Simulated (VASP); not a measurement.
# LuBi (P-6m2) in VASP: a series of runs

The runs below take LuBi through relaxation of shape and atoms at fixed volume, with PBEsol.

Program: VASP 6.6.1. These are calculated values, not measurements. Logs are shortened: lines on timing, memory, paths and dates and some standing lists are left out, and cuts for length are marked.

## 1. The cell of the first run

It takes space group P-6m2 (No. 187, hexagonal). Conventional cell: a = 4.171 Å, b = 4.171 Å, c = 3.802 Å, α = 90.00°, β = 90.00°, γ = 120.00°. Within 4.0 Å of Lu (site symmetry -6m2) lie 6 Bi at 3.07 Å and 2 Lu at 3.80 Å. Bi (site symmetry -6m2) has 6 Lu at 3.07 Å and 2 Bi at 3.80 Å within 4.0 Å.

## 2. Relaxation of shape and atoms at fixed volume, PBEsol (28.64 Å³/atom)

INCAR reads:

```
PREC = Accurate
ENCUT = 600
EDIFF = 1E-7
ISMEAR = 0
SIGMA = 0.05
LREAL = F
LASPH = T
NELM = 100
ALGO = Normal
ISIF = 4
LWAVE = F
LCHARG = F
GGA = PS
IBRION = 2
NSW = 60
EDIFFG = -0.01
```

KPOINTS reads:

```
Automatic mesh
0
Gamma
  10 10 8
```

POSCAR reads:

```
LuBi
1.0
    4.1711507062      0.0000000000      0.0000000000
   -2.0855753531      3.6123224746      0.0000000000
    0.0000000000      0.0000000000      3.8018570454
Lu Bi
1 1
Direct
    0.0000000000      0.0000000000      0.0000000000
    0.6666666667      0.3333333333      0.5000000000
```

Potentials or basis: VASP PAW PBE potentials, release 64 (Lu, Bi_d).

Launch:

```
$ cat potpaw_PBE.64/Lu/POTCAR potpaw_PBE.64/Bi_d/POTCAR > POTCAR
$ mpirun -np 1 vasp_std > vasp.out
```

OUTCAR:

```text
PREC = Accurate
   ENCUT = 600
   EDIFF = 1E-7
   ISMEAR = 0
   LREAL = F
   LASPH = T
   NELM = 100
   ISIF = 4
   GGA = PS
   IBRION = 2
   NSW = 60
   EDIFFG = -0.01

 ion  position               nearest neighbor table
   1  0.000  0.000  0.000-   2 3.07   2 3.07   2 3.07   2 3.07   2 3.07   2 3.07
   2  0.667  0.333  0.500-   1 3.07   1 3.07   1 3.07   1 3.07   1 3.07   1 3.07

  LATTYP: Found a hexagonal cell.
 ALAT       =     4.1711507062
 C/A-ratio  =     0.9114648003

  Lattice vectors:

 A1 = (   4.1711507062,   0.0000000000,   0.0000000000)
 A2 = (  -2.0855753531,   3.6123224746,   0.0000000000)
 A3 = (   0.0000000000,   0.0000000000,   3.8018570454)

Analysis of symmetry for initial positions (statically):
=====================================================================
 Subroutine PRICEL returns:
 Original cell was already a primitive cell.

 Routine SETGRP: Setting up the symmetry group for a
 hexagonal supercell.

 Subroutine GETGRP returns: Found 12 space group operations
 (whereof 12 operations were pure point group operations)
 out of a pool of 24 trial point group operations.

The static configuration has the point symmetry D_3h.

Analysis of symmetry for dynamics (positions and initial velocities):
=====================================================================
 Subroutine PRICEL returns:
 Original cell was already a primitive cell.

 Routine SETGRP: Setting up the symmetry group for a
 hexagonal supercell.

 Subroutine GETGRP returns: Found 12 space group operations
 (whereof 12 operations were pure point group operations)
 out of a pool of 24 trial point group operations.

The dynamic configuration has the point symmetry D_3h.

 Subroutine INISYM returns: Found 12 space group operations
 (whereof 12 operations are pure point group operations),
 and found     1 'primitive' translations

----------------------------------------------------------------------------------------

                                     Primitive cell

  volume of cell :      57.2846

  direct lattice vectors                    reciprocal lattice vectors
     4.171150706  0.000000000  0.000000000     0.239741997  0.138415106  0.000000000
    -2.085575353  3.612322475  0.000000000     0.000000000  0.276830213  0.000000000
     0.000000000  0.000000000  3.801857045     0.000000000  0.000000000  0.263029353

  length of vectors
     4.171150706  4.171150706  3.801857045     0.276830213  0.276830213  0.263029353

  position of ions in fractional coordinates (direct lattice)
     0.000000000  0.000000000  0.000000000
     0.666666667  0.333333333  0.500000000

  ion indices of the primitive-cell ions
   primitive index   ion index
                 1           1
                 2           2

----------------------------------------------------------------------------------------

 KPOINTS: Automatic mesh

Automatic generation of k-mesh.
 Grid dimensions read from file:
 generate k-points for:   10   10    8

 Generating k-lattice:

  Cartesian coordinates                     Fractional coordinates (reciprocal lattice)
     0.023974200  0.013841511  0.000000000     0.100000000  0.000000000  0.000000000
     0.000000000  0.027683021  0.000000000     0.000000000  0.100000000  0.000000000
     0.000000000  0.000000000  0.032878669     0.000000000  0.000000000  0.125000000

  Length of vectors
     0.027683021  0.027683021  0.032878669

  Shift w.r.t. Gamma in fractional coordinates (k-lattice)
     0.000000000  0.000000000  0.000000000

 Subroutine IBZKPT returns following result:
 ===========================================

 Found     70 irreducible k-points:

 Following reciprocal coordinates:
            Coordinates               Weight
  0.000000  0.000000  0.000000      1.000000
  0.100000  0.000000  0.000000      6.000000
  0.200000  0.000000  0.000000      6.000000
  0.300000  0.000000  0.000000      6.000000
  0.400000  0.000000  0.000000      6.000000
  0.500000  0.000000  0.000000      3.000000
[... 16 lines left out ...]
  0.300000  0.100000  0.125000     24.000000
  0.400000  0.100000  0.125000     24.000000
 [... further k-points ...]
   k-points           NKPTS =     70   k-points in BZ     NKDIM =     70   number of bands    NBANDS=     24
   number of dos      NEDOS =    301   number of ions     NIONS =      2
   total plane-waves  NPLWV =  38880
   dimension x,y,z NGX =    36 NGY =   36 NGZ =   30
   dimension x,y,z NGXF=    72 NGYF=   72 NGZF=   60
   ions per type =               1   1
   NGX,Y,Z   is equivalent  to a cutoff of  14.35, 14.35, 13.12 a.u.
   NGXF,Y,Z  is equivalent  to a cutoff of  28.70, 28.70, 26.24 a.u.
 SYSTEM =  unknown system
   PREC   = accura    normal or accurate (medium, high low for compatibility)
   ISTART =      0    job   : 0-new  1-cont  2-samecut
   ICHARG =      2    charge: 1-file 2-atom 10-const
   ISPIN  =      1    spin polarized calculation?
   LNONCOLLINEAR =      F non collinear calculations
   LSORBIT =      F    spin-orbit coupling
   LASPH  =      T    aspherical Exc in radial PAW
   ENCUT  =  600.0 eV  44.10 Ry    6.64 a.u.   8.33  8.33  7.59*2*pi/ulx,y,z
   NELM   =    100;   NELMIN=  2; NELMDL= -5     # of ELM steps
   EDIFF  = 0.1E-06   stopping-criterion for ELM
   LREAL  =      F    real-space projection
   EDIFFG = -.1E-01   stopping-criterion for IOM
   NSW    =     60    number of steps for IOM
   IBRION =      2    ionic relax: 0-MD 1-quasi-New 2-CG
   NFREE  =      1    steps in history (QN), initial steepest desc. (CG)
   ISIF   =      4    stress and relaxation
   ISYM   =      2    0-nonsym 1-usesym 2-fastsym
   POTIM  = 0.5000    time-step for ionic-motion
   TEBEG  =    0.0;   TEEND  =   0.0 temperature during run
   PSTRESS=    0.0 pullay stress
   NELECT =      40.0000    total number of electrons
   NUPDOWN=      -1.0000    fix difference up-down
   EMIN   =  10.00;   EMAX   =-10.00  energy-range for DOS
   EFERMI =   0.00;   METHOD = LEGACY
   ISMEAR =     0;   SIGMA  =   0.05  broadening in eV -4-tet -1-fermi 0-gaus
   EFERMI_NEDOS =   21; number of points for ismear=-14 and -15
   IALGO  =     38    algorithm
   IMIX   =      4    mixing-type and parameters
     AMIX     =   0.40;   BMIX     =  1.00
     AMIX_MAG =   1.60;   BMIX_MAG =  1.00
  volume/ion in A,a.u.               =      28.64       193.29
  Fermi-wavevector in a.u.,A,eV,Ry     =   1.452386  2.744612 28.700477  2.109426
  Thomas-Fermi vector in A             =   2.569774
   LORBIT       =      0    0 simple, 1 ext, 2 COOP (PROOUT), +10 PAW based schemes
   GGA     = PS    functional components
   LHFCALC =     F    Hartree Fock is set to
   AEXX    =    0.0000 exact exchange contribution
   IVDW    =     0    specifies the selected vdW correction
   LEPSILON=     F    determine dielectric tensor
   LRPA    =     F    only Hartree local field effects (RPA)
 conjugate gradient relaxation of ions
 non-spin polarized calculation
 Gauss-broadening in eV      SIGMA  =   0.05
  energy-cutoff  :      600.00
  volume of cell :       57.28
 maximum number of plane-waves:      1941
 NGX is ok and might be reduce to    36
   NGX = 17   NGY = 17   NGZ = 15

--------------------------------------- Ionic step        1  -------------------------------------------

 number of electron      40.0000010 magnetization

 Free energy of the ion-electron system (eV)
  ---------------------------------------------------
  ext. energy  EPLUGINS =         0.00000000
  ---------------------------------------------------
  free energy    TOTEN  =       -10.29405680 eV

  energy without entropy =      -10.29346289  energy(sigma->0) =      -10.29375985

------------------------ aborting loop because EDIFF is reached ----------------------------------------

  FORCE on cell =-STRESS in cart. coord.  units (eV):
  Direction    XX          YY          ZZ          XY          YZ          ZX
  --------------------------------------------------------------------------------------
  -------------------------------------------------------------------------------------
  Total        0.9471295      0.9471295      1.0672342      0.0000000     -0.0000000      0.0000000
  in kB       26.4899883     26.4899883     29.8491620      0.0000000     -0.0000000      0.0000000
  external PRESSURE =      27.6097129 kB  Pullay stress =       0.0000000 kB
[... 57 lines left out ...]
  energy  without entropy=      -10.2935947444  energy(sigma->0) =      -10.29390889

--------------------------------------- Ionic step        3  -------------------------------------------

 number of electron      40.0000010 magnetization

 Free energy of the ion-electron system (eV)
  ---------------------------------------------------
  ext. energy  EPLUGINS =         0.00000000
  ---------------------------------------------------
  free energy    TOTEN  =       -10.29426330 eV

  energy without entropy =      -10.29358168  energy(sigma->0) =      -10.29392249

 E-fermi :   5.3415     XC(G=0): -10.6799

 val. band max:        5.3260533990   @ k =   0.3000   0.0000   0.0000
 cond. band min:       5.3586763672   @ k =   0.0000   0.0000   0.5000
 fundamental gap:      0.0326229682
 Fermi energy:         5.3415063185

 k-point     1 :       0.0000    0.0000    0.0000
  band No.  band energies     occupation
      1     -51.2916      2.00000
      2     -22.0096      2.00000
      3     -22.0096      2.00000
      4     -21.8356      2.00000
      5     -16.6681      2.00000
      6     -16.6436      2.00000
[... 637 lines left out ...]
     23       8.5556      0.00000
     24       9.2178      0.00000

 [... further k-points ...]

------------------------ aborting loop because EDIFF is reached ----------------------------------------

  FORCE on cell =-STRESS in cart. coord.  units (eV):
  Direction    XX          YY          ZZ          XY          YZ          ZX
  --------------------------------------------------------------------------------------
  -------------------------------------------------------------------------------------
  Total        0.9633279      0.9633279      0.9583259      0.0000000     -0.0000000      0.0000000
  in kB       26.9430356     26.9430356     26.8031375      0.0000000     -0.0000000      0.0000000
  external PRESSURE =      26.8964029 kB  Pullay stress =       0.0000000 kB
[... 17 lines left out ...]
  FREE ENERGIE OF THE ION-ELECTRON SYSTEM (eV)
  ---------------------------------------------------
  free  energy   TOTEN  =       -10.2942633041 eV

  energy  without entropy=      -10.2935816766  energy(sigma->0) =      -10.29392249

 reached required accuracy - stopping structural energy minimisation
```

Run time: 99 s. Hardware: 1 thread of Intel Xeon 6975P-C (Granite Rapids), shared host; peak memory 0.29 GiB.

What came out:

```
Free energy               : -10.2943 eV
Energy gained by relaxing : 0.1 meV/atom
Ionic steps               : 3
Pressure after relaxing   : 2.7 GPa
Band gap on the k mesh    : zero (bands 20 and 21 overlap by 0.26 eV)
```

The path:
| step | energy change (eV) | largest force (eV/Å) | pressure (GPa) | volume (Å³) |
| --- | --- | --- | --- | --- |
| 1 | 0.0000 | 0.0000 | 2.76 | 57.28 |
| 2 | -0.0002 | 0.0000 | 2.72 | 57.28 |
| 3 | -0.0002 | 0.0000 | 2.69 | 57.28 |

Final structure:
```xyz
2
Lattice="4.1635 0.0000 0.0000 -2.0818 3.6057 0.0000 0.0000 0.0000 3.8158" Properties=species:S:1:pos:R:3 pbc="T T T"
Lu    0.0000    0.0000    0.0000
Bi    2.0818    1.2019    1.9079
```

Levels at points of the mesh, in eV from the Fermi level:
| k point | band 18 | band 19 | band 20 | band 21 | band 22 | band 23 |
| --- | --- | --- | --- | --- | --- | --- |
| (0.00, 0.00, 0.00) | -0.99 | -0.99 | -0.26 | 0.80 | 1.77 | 3.29 |
| (0.50, 0.00, 0.00) | -4.77 | -0.52 | -0.32 | -0.21 | 3.11 | 3.24 |
| (0.00, 0.00, 0.50) | -5.23 | 0.02 | 0.02 | 1.58 | 1.58 | 3.94 |
| (0.50, 0.00, 0.50) | -3.68 | -2.96 | -1.53 | 0.05 | 3.22 | 3.58 |

Caveat: the PAW data sets were made with another functional, which shifts forces and pressure a little; spin-orbit coupling is left out, which moves the levels of the heavy elements.

## 3. Relaxation of shape and atoms at fixed volume, PBEsol (30.43 Å³/atom)

This run uses another cell than the first one, of 30.43 Å³/atom.

INCAR reads:

```
SYSTEM = LuBi
PREC = Accurate
ENCUT = 600
EDIFF = 1E-6
ISMEAR = 0
SIGMA = 0.05
LREAL = .False.
LASPH = .True.
NELM = 80
ALGO = Normal
ISIF = 4
LWAVE = .False.
LCHARG = .False.
GGA = PS
IBRION = 2
NSW = 60
EDIFFG = -0.01
```

KPOINTS reads:

```
regular mesh
0
Gamma
  10 10 8
  0 0 0
```

POSCAR reads:

```
LuBi
1.0
    4.2637664125      0.0000000000      0.0000000000
   -2.1318832063      3.6925300291      0.0000000000
    0.0000000000      0.0000000000      3.8658916351
Lu Bi
1 1
Direct
    0.0000000000      0.0000000000      0.0000000000
    0.6666666667      0.3333333333      0.5000000000
```

Potentials or basis: VASP PAW PBE potentials, release 64 (Lu, Bi_d).

Launch:

```
$ cat potpaw_PBE.64/Lu/POTCAR potpaw_PBE.64/Bi_d/POTCAR > POTCAR
$ mpirun -np 1 vasp_std > vasp.out
```

OUTCAR:

```text
SYSTEM = LuBi
   PREC = Accurate
   ENCUT = 600
   EDIFF = 1E-6
   ISMEAR = 0
   LREAL = .False.
   LASPH = .True.
   NELM = 80
   ISIF = 4
   GGA = PS
   IBRION = 2
   NSW = 60
   EDIFFG = -0.01

 ion  position               nearest neighbor table
   1  0.000  0.000  0.000-   2 3.13   2 3.13   2 3.13   2 3.13   2 3.13   2 3.13
   2  0.667  0.333  0.500-   1 3.13   1 3.13   1 3.13   1 3.13   1 3.13   1 3.13

  LATTYP: Found a hexagonal cell.
 ALAT       =     4.2637664125
 C/A-ratio  =     0.9066846682

  Lattice vectors:

 A1 = (   4.2637664125,   0.0000000000,   0.0000000000)
 A2 = (  -2.1318832063,   3.6925300291,   0.0000000000)
 A3 = (   0.0000000000,   0.0000000000,   3.8658916351)

Analysis of symmetry for initial positions (statically):
=====================================================================
 Subroutine PRICEL returns:
 Original cell was already a primitive cell.

 Routine SETGRP: Setting up the symmetry group for a
 hexagonal supercell.
[... 209 lines left out ...]
  ext. energy  EPLUGINS =         0.00000000
  ---------------------------------------------------
  free energy    TOTEN  =       -10.31313767 eV

  energy without entropy =      -10.31203284  energy(sigma->0) =      -10.31258525

 E-fermi :   4.9249     XC(G=0): -10.3799

 val. band max:        4.9201652735   @ k =   0.3000   0.0000   0.0000
 cond. band min:       4.9332557864   @ k =   0.5000   0.0000   0.5000
 fundamental gap:      0.0130905129
 Fermi energy:         4.9248867211

 k-point     1 :       0.0000    0.0000    0.0000
  band No.  band energies     occupation
      1     -51.9452      2.00000
      2     -22.6428      2.00000
      3     -22.6428      2.00000
      4     -22.4745      2.00000
      5     -17.0926      2.00000
      6     -17.0732      2.00000
[... 637 lines left out ...]
     23       7.8591      0.00000
     24       8.5233      0.00000

 [... further k-points ...]

------------------------ aborting loop because EDIFF is reached ----------------------------------------

  FORCE on cell =-STRESS in cart. coord.  units (eV):
  Direction    XX          YY          ZZ          XY          YZ          ZX
  --------------------------------------------------------------------------------------
  -------------------------------------------------------------------------------------
  Total       -0.3314705     -0.3314705     -0.3588952      0.0000000      0.0000000      0.0000000
  in kB       -8.7254598     -8.7254598     -9.4473732      0.0000000      0.0000000      0.0000000
  external PRESSURE =      -8.9660976 kB  Pullay stress =       0.0000000 kB

 VOLUME and BASIS-vectors are now :
 -----------------------------------------------------------------------------
  energy-cutoff  :      600.00
  volume of cell :       60.86
      direct lattice vectors                 reciprocal lattice vectors
     4.265408758  0.000000000  0.000000000     0.234444119  0.135356375  0.000000000
    -2.132704379  3.693952342  0.000000000    -0.000000000  0.270712751  0.000000000
     0.000000000 -0.000000000  3.862915177     0.000000000 -0.000000000  0.258871850

 POSITION                                       TOTAL-FORCE (eV/Angst)
 -----------------------------------------------------------------------------------
      4.26541      0.00000      0.00000         0.000000      0.000000      0.000000
      2.13270      1.23132      1.93146        -0.000000     -0.000000      0.000000
 -----------------------------------------------------------------------------------
    total drift:                               -0.000000      0.000000     -0.000000

  FREE ENERGIE OF THE ION-ELECTRON SYSTEM (eV)
  ---------------------------------------------------
  free  energy   TOTEN  =       -10.3131376733 eV

  energy  without entropy=      -10.3120328352  energy(sigma->0) =      -10.31258525

 reached required accuracy - stopping structural energy minimisation
```

CONTCAR:

```text
LuBi
   1.00000000000000
     4.2654087577042770    0.0000000000004294    0.0000000000000000
    -2.1327043789017859    3.6939523417674276    0.0000000000000000
     0.0000000000000000   -0.0000000000000000    3.8629151765156444
  Lu              Bi
     1     1
Direct
     1.0000000000000000    0.0000000000000000    0.0000000000000000
     0.6666666667000030    0.3333333332999970    0.5000000000000000

  0.00000000E+00  0.00000000E+00  0.00000000E+00
  0.00000000E+00  0.00000000E+00  0.00000000E+00
```

Wall time 64 s (1 thread of Intel Xeon 6975P-C (Granite Rapids), shared host); peak memory 0.3 GiB.

What came out:

* Free energy: -10.3131 eV
* Energy gained by relaxing: 0.0 meV/atom
* Ionic steps: 2
* Pressure after relaxing: -0.9 GPa
* Band gap on the k mesh: zero (bands 20 and 21 overlap by 0.26 eV)

Final structure:
```
Lu Bi
1.0
     4.26541    0.00000    0.00000
    -2.13270    3.69395    0.00000
     0.00000    0.00000    3.86292
Lu Bi
1 1
Direct
  0.00000 0.00000 0.00000
  0.66667 0.33333 0.50000
```

Caveat: the PAW data sets were made with another functional, which shifts forces and pressure a little; spin-orbit coupling is left out, which moves the levels of the heavy elements.

The gap in the log of VASP goes by the Fermi energy; the results here count the filled bands.